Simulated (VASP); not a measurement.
Consider the following.

```yaml
crystal:
  lattice:
    - [0.00000, 3.32689, 3.32689]
    - [3.32689, 0.00000, 3.32689]
    - [3.32689, 3.32689, 0.00000]
  atoms:
    - { symbol: Sn, position: [0.00000, 0.00000, 0.00000] }
    - { symbol: Sn, position: [0.25000, 0.25000, 0.25000] }
```

Method: modified Becke-Johnson potential (mBJ), VASP's PBE PAW potentials (set 64) (plane waves; VASP). Run with 520 eV cut-off, 6×6×6 Γ-centred mesh, Gaussian smearing of 0.050 eV, potentials Sn_d.

mBJ is a potential without an energy functional, so only the levels count. Unless said otherwise, spin-orbit coupling is left out, though it shifts the bands of the heavy elements here.

What does the run give for the band gap (over mesh and band path) with the smallest direct gap where there is one?

The band gap (over mesh and band path) comes out as none (metal, semimetal or under 0.01 eV).

The compound is Sn in the diamond structure, grey tin, stable below 13 °C. It was relaxed first, which changed the volume by +8 %. The cell's shape comes from a PBE relaxation.
